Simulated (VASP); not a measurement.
Calculation: LDA (Ceperley-Alder, Perdew-Zunger), VASP's LDA PAW potentials (set 64) (plane waves; VASP).

Input for VASP

**KPOINTS**
```
Automatic mesh
0
Gamma
12 12 12
0 0 0
```

### INCAR
```
SYSTEM = HgS
PREC = Accurate
ENCUT = 400
EDIFF = 1E-7
NELM = 100
ALGO = Normal
LREAL = .FALSE.
LASPH = .TRUE.
ISMEAR = -5
LMAXMIX = 6
LWAVE = .FALSE.
LCHARG = .TRUE.
LORBIT = 11
NEDOS = 601
ISIF = 2
```

POSCAR:
```
HgS
4.1223320
  0.0000000000   0.7071068543   0.7071068543
  0.7071068543   0.0000000000   0.7071068543
  0.7071068543   0.7071068543   0.0000000000
Hg S
1 1
Direct
  0.0000000000   0.0000000000   0.0000000000
  0.2500000000   0.2500000000   0.2500000000
```

POTCAR, in this order: Hg S (LDA.64 set). Program: vasp_std.

The run wrote:

OSZICAR:
```
       N       E                     dE             d eps       ncg     rms          rms(c)
DAV:   1     0.968936283002E+02    0.96894E+02   -0.78097E+03  1928   0.102E+03
DAV:   2    -0.239211060705E+01   -0.99286E+02   -0.94678E+02  2197   0.264E+02
DAV:   3    -0.637785231544E+01   -0.39857E+01   -0.39720E+01  2217   0.544E+01
DAV:   4    -0.640706075815E+01   -0.29208E-01   -0.29205E-01  2132   0.486E+00
DAV:   5    -0.640748790379E+01   -0.42715E-03   -0.42714E-03  2242   0.573E-01    0.113E+01
DAV:   6    -0.599920340184E+01    0.40828E+00   -0.86578E-01  2798   0.149E+01    0.838E+00
DAV:   7    -0.598328098399E+01    0.15922E-01   -0.16392E-01  1947   0.349E+00    0.351E+00
DAV:   8    -0.597838220496E+01    0.48988E-02   -0.21711E-02  1992   0.216E+00    0.261E-01
DAV:   9    -0.597797131832E+01    0.41089E-03   -0.26264E-03  2172   0.890E-01    0.735E-02
DAV:  10    -0.597795451754E+01    0.16801E-04   -0.18287E-04  2047   0.164E-01    0.608E-02
DAV:  11    -0.597795507599E+01   -0.55844E-06   -0.10436E-05  2257   0.260E-02    0.626E-02
DAV:  12    -0.597795569218E+01   -0.61619E-06   -0.53559E-07  1962   0.507E-03    0.566E-02
DAV:  13    -0.597795346060E+01    0.22316E-05   -0.14759E-05  2052   0.620E-02    0.559E-02
DAV:  14    -0.597795376807E+01   -0.30747E-06   -0.14790E-06  2077   0.111E-02    0.438E-02
DAV:  15    -0.597795343046E+01    0.33761E-06   -0.17136E-07  1011   0.411E-03    0.356E-02
DAV:  16    -0.597795287350E+01    0.55696E-06   -0.84500E-07  1887   0.683E-03    0.104E-02
DAV:  17    -0.597795281406E+01    0.59446E-07   -0.37975E-07  1967   0.542E-03
   1 F= -.59779528E+01 E0= -.59779528E+01  d E =0.000000E+00
```

OUTCAR:
```
------------------------ aborting loop because EDIFF is reached ----------------------------------------
  FORCE on cell =-STRESS in cart. coord.  units (eV):
  Direction    XX          YY          ZZ          XY          YZ          ZX
  --------------------------------------------------------------------------------------
  Total       -0.0129211     -0.0129211     -0.0129211      0.0000000      0.0000000      0.0000000
  in kB       -0.4179216     -0.4179216     -0.4179216      0.0000000      0.0000000      0.0000000
  external PRESSURE =      -0.4179216 kB  Pullay stress =       0.0000000 kB
  volume of cell :       49.54
      direct lattice vectors                 reciprocal lattice vectors
     0.000000000  2.914929213  2.914929213    -0.171530752  0.171530752  0.171530752
     2.914929213  0.000000000  2.914929213     0.171530752 -0.171530752  0.171530752
     2.914929213  2.914929213  0.000000000     0.171530752  0.171530752 -0.171530752
  FREE ENERGIE OF THE ION-ELECTRON SYSTEM (eV)
  ---------------------------------------------------
  free  energy   TOTEN  =        -5.9779528141 eV

  energy  without entropy=       -5.9779528141  energy(sigma->0) =       -5.97795281

 total charge

# of ion       s       p       d       tot
------------------------------------------
    1        0.692   0.445   9.393  10.530
    2        1.341   2.306   0.000   3.647
--------------------------------------------------
tot          2.034   2.751   9.393  14.178
```
(Selected blocks of OUTCAR.)

For a metal the tetrahedron method with Blöchl corrections gives inexact stress and forces.

The compound is HgS in the zinc blende structure, metacinnabar; cinnabar is the stable form. It was relaxed first.
